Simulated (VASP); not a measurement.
# Na₈C: nudged elastic band

Na₈C, defect, 9 atoms in the cell. PBE, nudged elastic band; PAW potentials Na_pv, C (PBE set).

Path: an interstitial C atom hops to the next site of its kind; Moving images: 3; Length of the hop (Å): 1.514.

## Input

INCAR.step1:
```
SYSTEM = Na8C
PREC = Normal
ENCUT = 400
EDIFF = 1E-6
ISMEAR = 1
SIGMA = 0.1
LREAL = .FALSE.
LASPH = .TRUE.
NELM = 100
ALGO = Normal
LWAVE = .FALSE.
LCHARG = .FALSE.
IBRION = 2
NSW = 100
ISIF = 2
EDIFFG = -0.02
POTIM = 0.5
KPAR = 6
```

INCAR.step3:
```
SYSTEM = Na8C
PREC = Normal
ENCUT = 400
EDIFF = 1E-6
ISMEAR = 1
SIGMA = 0.1
LREAL = .FALSE.
LASPH = .TRUE.
NELM = 100
ALGO = Normal
LWAVE = .FALSE.
LCHARG = .FALSE.
IBRION = 1
POTIM = 0.3
NSW = 100
EDIFFG = -0.05
SPRING = -5
IMAGES = 3
KPAR = 2
```

KPOINTS:
```
k-points
0
Gamma
  4 4 4
```

00/POSCAR:
```
Na8C
1.0
   -4.2820000000      4.2820000000      4.2820000000
    4.2820000000     -4.2820000000      4.2820000000
    4.2820000000      4.2820000000     -4.2820000000
Na C
8 1
Direct
    0.0469449745      0.9659628745      0.0129078490
    0.9190179000      0.9659628745      0.4530550255
    0.0251196001      0.4379678739      0.0871517262
    0.0469449745      0.5340371255      0.5809821000
    0.6491838523      0.0620321261      0.0871517262
    0.4128482738      0.0620321261      0.4748803999
    0.4128482738      0.4379678739      0.8508161477
    0.4870921510      0.5340371255      0.4530550255
    0.1250000000      0.2500000000      0.3750000000
```

01/POSCAR:
```
Na8C
1.0
   -4.2820000000      4.2820000000      4.2820000000
    4.2820000000     -4.2820000000      4.2820000000
    4.2820000000      4.2820000000     -4.2820000000
Na C
8 1
Direct
    0.0464042876      0.9737634871      0.0034985214
    0.9450080346      0.9925946591      0.4524024099
   -0.0023708850      0.4381807789      0.0594593187
    0.0464042379      0.5429057530      0.5726407466
    0.6486704178      0.0647434200      0.0839398810
    0.4131103737      0.0058428603      0.4698518224
    0.4131104218      0.4432585632      0.9072675426
    0.4927469628      0.5131341923      0.4795999131
    0.1219161486      0.2755762861      0.3463398443
```

02/POSCAR:
```
Na8C
1.0
   -4.2820000000      4.2820000000      4.2820000000
    4.2820000000     -4.2820000000      4.2820000000
    4.2820000000      4.2820000000     -4.2820000000
Na C
8 1
Direct
    0.0461929766      0.9811046146     -0.0044970820
    0.9713458696      1.0192996083      0.4520604649
   -0.0278797708      0.4383344194      0.0337716127
    0.0461929041      0.5506899875      0.5650883476
    0.6484072155      0.0676404836      0.0807845296
    0.4137354879     -0.0512890893      0.4636726640
    0.4137354092      0.4500627739      0.9650245493
    0.4949711137      0.4917554468      0.5031979104
    0.1182987943      0.3024017551      0.3158970034
```

03/POSCAR:
```
Na8C
1.0
   -4.2820000000      4.2820000000      4.2820000000
    4.2820000000     -4.2820000000      4.2820000000
    4.2820000000      4.2820000000     -4.2820000000
Na C
8 1
Direct
    0.0462379577      0.9893094683     -0.0122928492
    0.9981151386      1.0461476573      0.4519565035
   -0.0549756564      0.4387859527      0.0062493605
    0.0462379045      0.5585308014      0.5569284380
    0.6490612026      0.0706351534      0.0784389337
    0.4127253350     -0.1072656863      0.4573151510
    0.4127254013      0.4554101998      1.0199910731
    0.4929461220      0.4659776791      0.5269555849
    0.1219265947      0.3324687743      0.2894578045
```

04/POSCAR:
```
Na8C
1.0
   -4.2820000000      4.2820000000      4.2820000000
    4.2820000000     -4.2820000000      4.2820000000
    4.2820000000      4.2820000000     -4.2820000000
Na C
8 1
Direct
    0.0465993684      0.9985900230     -0.0202315676
    1.0258973923      1.0740544590      0.4518429333
   -0.0807198249      0.4395117427     -0.0202315676
    0.0465993684      0.5668309360      0.5480093454
    0.6499893035      0.0740544590      0.0759348444
    0.4120566521     -0.1638781923      0.4518429333
    0.4120566521      0.4602137188      1.0759348444
    0.4875210881      0.4395117427      0.5480093454
    0.1250000000      0.3611111111      0.2638888889
```

POSCAR.step1:
```
Na8C
1.0
   -4.2820000000      4.2820000000      4.2820000000
    4.2820000000     -4.2820000000      4.2820000000
    4.2820000000      4.2820000000     -4.2820000000
Na C
8 1
Direct
    0.0000000000      0.0000000000      0.0000000000
    0.0000000000      0.0000000000      0.5000000000
    0.0000000000      0.5000000000      0.0000000000
    0.0000000000      0.5000000000      0.5000000000
    0.5000000000      0.0000000000      0.0000000000
    0.5000000000      0.0000000000      0.5000000000
    0.5000000000      0.5000000000      0.0000000000
    0.5000000000      0.5000000000      0.5000000000
    0.1250000000      0.2500000000      0.3750000000
```

POSCAR.step2:
```
Na8C
1.0
   -4.2820000000      4.2820000000      4.2820000000
    4.2820000000     -4.2820000000      4.2820000000
    4.2820000000      4.2820000000     -4.2820000000
Na C
8 1
Direct
    0.0000000000      0.0000000000      0.0000000000
    0.0000000000      0.0000000000      0.5000000000
    0.0000000000      0.5000000000      0.0000000000
    0.0000000000      0.5000000000      0.5000000000
    0.5000000000      0.0000000000      0.0000000000
    0.5000000000      0.0000000000      0.5000000000
    0.5000000000      0.5000000000      0.0000000000
    0.5000000000      0.5000000000      0.5000000000
    0.1250000000      0.3750000000      0.2500000000
```

Commands (each step's output is kept before the next begins):
```
cat potpaw_PBE.64/Na_pv/POTCAR potpaw_PBE.64/C/POTCAR > POTCAR
cp INCAR.step1 INCAR
cp POSCAR.step1 POSCAR
mpirun -np 6 vasp_std > vasp.out
cp POSCAR.step2 POSCAR
mpirun -np 6 vasp_std > vasp.out
# 00 and 04 hold the relaxed ends, the second shifted as a whole so that the mean position stays; the images between are interpolated (pair-distance (IDPP))
cp INCAR.step3 INCAR
mpirun -np 6 vasp_std > vasp.out
```

## Result

- Barrier (eV): 0.000
- Barrier of the reverse step (eV): 0.000
- Energy of the second end over the first (eV): 0.000
- Top of the path (share of its length): 0.98
- Length of the path (Å): 3.95
- Steps of the band: 24
- Ionic steps, all stages: 59
- Electronic steps, all stages: 843

Energy along the relaxed band:

| Image | Distance along the path (Å) | Energy above the first end (eV) | Slope along the path (eV/Å) | Largest force across the path (eV/Å) |
|---|---|---|---|---|
| 0 | 0.000 | 0.000 | relaxed end |  |
| 1 | 0.987 | -0.020 | -0.065 | 0.033 |
| 2 | 1.974 | -0.068 | 0.001 | 0.042 |
| 3 | 2.961 | -0.020 | 0.064 | 0.032 |
| 4 | 3.947 | 0.000 | relaxed end |  |

There is no barrier: the path lies up to 68 meV below its first end, which is no minimum.

Limits: the cell holds 9 atoms, so the vacancy or interstitial meets its own images and the barrier isn't that of a lone defect.

VASP 6.6.1 took 2058 s on 6 cores (Intel Xeon Platinum 8259CL @ 2.50GHz (Skylake/Cascade Lake)), a shared host.
